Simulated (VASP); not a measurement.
Method: PBE GGA, VASP's PBE PAW potentials (set 64) (plane waves; VASP).

VASP input:

File POSCAR:
```
Dy
1
    3.4946670000     0.0000000000     0.0000000000
   -1.7473340000     3.0264700000     0.0000000000
    0.0000000000     0.0000000000     5.3528810000
Dy
2
Direct
  0.3333330000   0.6666670000   0.2500000000
  0.6666670000   0.3333330000   0.7500000000
```

### INCAR
```
! general
SYSTEM  = Dy
PREC    = Accurate
ENCUT   = 300
LREAL   = .FALSE.   ! projection in real space or not
LASPH   = .TRUE.   ! aspherical one-centre terms

! electronic loop
EDIFF   = 1E-6
NELM    = 100
ALGO    = Normal
LMAXMIX = 6   ! l cut-off of mixed one-centre charges

! smearing
ISMEAR  = 0   ! Gaussian
SIGMA   = 0.272

! functional
GGA     = PE

! spin
ISPIN   = 2   ! spin-polarised

! ions
ISIF    = 2   ! forces and stress, cell fixed

! output
LWAVE   = .FALSE.
LCHARG  = .FALSE.
LORBIT  = 11
```

File KPOINTS:
```
Automatic mesh
0
Gamma
7 7 4
0 0 0
```

POTCAR, in this order: Dy (PBE.64 set). Program: vasp_std. The INCAR's line for the spin-polarised start is left out here.

The resulting files:

### OSZICAR
```
       N       E                     dE             d eps       ncg     rms          rms(c)
DAV:   1     0.230383131825E+03    0.23038E+03   -0.10956E+04  3632   0.273E+03
DAV:   2     0.258807030398E+02   -0.20450E+03   -0.18946E+03  3264   0.295E+02
DAV:   3    -0.781662368503E+01   -0.33697E+02   -0.31629E+02  3718   0.110E+02
DAV:   4    -0.143504358836E+02   -0.65338E+01   -0.64045E+01  5408   0.408E+01
DAV:   5    -0.146928600342E+02   -0.34242E+00   -0.34099E+00  4435   0.112E+01    0.359E+01
DAV:   6    -0.402364732806E+02   -0.25544E+02   -0.14491E+02  2971   0.193E+02    0.200E+02
DAV:   7    -0.275721770144E+02    0.12664E+02   -0.69180E+00  3709   0.233E+01    0.158E+02
DAV:   8    -0.164511268241E+02    0.11121E+02   -0.60811E+01  3294   0.473E+01    0.529E+01
DAV:   9    -0.171012838452E+02   -0.65016E+00   -0.42642E+00  4719   0.118E+01    0.922E+01
DAV:  10    -0.214847850879E+02   -0.43835E+01   -0.22881E+00  3642   0.276E+01    0.701E+01
DAV:  11    -0.194886569321E+02    0.19961E+01   -0.36161E-01  4023   0.127E+01    0.616E+01
DAV:  12    -0.164247477054E+02    0.30639E+01   -0.13163E+00  3191   0.235E+01    0.400E+01
DAV:  13    -0.152374195016E+02    0.11873E+01   -0.23689E+00  3946   0.218E+01    0.152E+01
DAV:  14    -0.154462902036E+02   -0.20887E+00   -0.38338E-01  4304   0.532E+00    0.130E+01
DAV:  15    -0.154944416482E+02   -0.48151E-01   -0.81993E-02  4684   0.157E+00    0.128E+01
DAV:  16    -0.156819864532E+02   -0.18754E+00   -0.75981E-02  4948   0.253E+00    0.121E+01
DAV:  17    -0.156803622824E+02    0.16242E-02   -0.26931E-01  3804   0.750E+00    0.827E+00
DAV:  18    -0.156440979832E+02    0.36264E-01   -0.12497E-01  4309   0.578E+00    0.673E+00
DAV:  19    -0.156545971351E+02   -0.10499E-01   -0.41423E-02  4458   0.287E+00    0.443E+00
DAV:  20    -0.156230749145E+02    0.31522E-01   -0.22698E-02  4210   0.215E+00    0.276E+00
DAV:  21    -0.156191255123E+02    0.39494E-02   -0.14275E-02  4028   0.175E+00    0.253E+00
DAV:  22    -0.156239683712E+02   -0.48429E-02   -0.52834E-03  4797   0.146E+00    0.279E+00
DAV:  23    -0.156419953254E+02   -0.18027E-01   -0.49785E-03  4955   0.964E-01    0.168E+00
DAV:  24    -0.156491281169E+02   -0.71328E-02   -0.47448E-03  3968   0.122E+00    0.109E+00
DAV:  25    -0.156480901920E+02    0.10379E-02   -0.16908E-03  4185   0.550E-01    0.708E-01
DAV:  26    -0.156488802156E+02   -0.79002E-03   -0.25121E-03  3693   0.685E-01    0.535E-01
DAV:  27    -0.156498280426E+02   -0.94783E-03   -0.42480E-04  4602   0.257E-01    0.271E-01
DAV:  28    -0.156500640898E+02   -0.23605E-03   -0.30798E-04  4168   0.240E-01    0.171E-01
DAV:  29    -0.156500867819E+02   -0.22692E-04   -0.13981E-04  4747   0.114E-01    0.128E-01
DAV:  30    -0.156500588359E+02    0.27946E-04   -0.33459E-05  4562   0.577E-02    0.124E-01
DAV:  31    -0.156500872924E+02   -0.28457E-04   -0.12260E-05  3727   0.565E-02    0.119E-01
DAV:  32    -0.156500760340E+02    0.11258E-04   -0.74066E-06  3122   0.379E-02    0.936E-02
DAV:  33    -0.156500552320E+02    0.20802E-04   -0.87301E-06  3203   0.452E-02    0.531E-02
DAV:  34    -0.156500563268E+02   -0.10948E-05   -0.59879E-06  2863   0.306E-02    0.365E-02
DAV:  35    -0.156500617324E+02   -0.54056E-05   -0.13166E-06  2272   0.113E-02    0.204E-02
DAV:  36    -0.156500599231E+02    0.18093E-05   -0.33937E-07  1600   0.782E-03    0.119E-02
DAV:  37    -0.156500578891E+02    0.20340E-05   -0.37293E-07  1522   0.810E-03    0.552E-03
DAV:  38    -0.156500589795E+02   -0.10903E-05   -0.22710E-07  1517   0.473E-03    0.357E-03
DAV:  39    -0.156500590617E+02   -0.82270E-07   -0.14998E-07  1512   0.347E-03
   1 F= -.15650059E+02 E0= -.15447451E+02  d E =-.405215E+00  mag=     9.5040
```

File OUTCAR:
```
------------------------ aborting loop because EDIFF is reached ----------------------------------------
  FORCE on cell =-STRESS in cart. coord.  units (eV):
  Direction    XX          YY          ZZ          XY          YZ          ZX
  --------------------------------------------------------------------------------------
  Total        1.5298589      1.5298585      2.7409056     -0.0000003     -0.0000000     -0.0000000
  in kB       43.2944468     43.2944354     77.5666253     -0.0000072     -0.0000000     -0.0000000
  external PRESSURE =      54.7185025 kB  Pullay stress =       0.0000000 kB
  volume of cell :       56.61
      direct lattice vectors                 reciprocal lattice vectors
     3.494667000  0.000000000  0.000000000     0.286150297  0.165209020  0.000000000
    -1.747334000  3.026470000  0.000000000     0.000000000  0.330417946  0.000000000
     0.000000000  0.000000000  5.352881000     0.000000000  0.000000000  0.186815287
 POSITION                                       TOTAL-FORCE (eV/Angst)
 -----------------------------------------------------------------------------------
     -0.00000      2.01765      1.33822         0.000000     -0.000000      0.000000
      1.74734      1.00882      4.01466        -0.000000      0.000000      0.000000
 -----------------------------------------------------------------------------------
    total drift:                               -0.001628      0.000940     -0.000018
  FREE ENERGIE OF THE ION-ELECTRON SYSTEM (eV)
  ---------------------------------------------------
  free  energy   TOTEN  =       -15.6500590617 eV

  energy  without entropy=      -15.2448437039  energy(sigma->0) =      -15.44745138

 total charge

# of ion       s       p       d       f       tot
--------------------------------------------------
    1        2.176   5.787   0.594   9.264  17.821
    2        2.176   5.787   0.594   9.264  17.821
--------------------------------------------------
tot          4.352  11.575   1.187  18.528  35.641

 magnetization (x)

# of ion       s       p       d       f       tot
--------------------------------------------------
    1        0.010  -0.043   0.066   4.589   4.622
    2        0.010  -0.043   0.066   4.589   4.622
--------------------------------------------------
tot          0.020  -0.086   0.131   9.178   9.243
```
(Selected blocks of OUTCAR.)

At this cut-off the stress carries a Pulay error, which pulls relaxed volumes low. The run starts ferromagnetic, with 5 μB on each atom. The 4f electrons are in the valence, with no Hubbard U and no spin–orbit coupling; plain PBE describes such localised open shells poorly, so the moment is the spin part at this level only, not dysprosium's measured moment.

The structure comes from a computed database's Dy entry; how it stands against other phases isn't given here. The cell was not relaxed at this level: it is the entry's cell with the lattice scaled by 0.98, so its volume is 5.9 % smaller than the entry's.
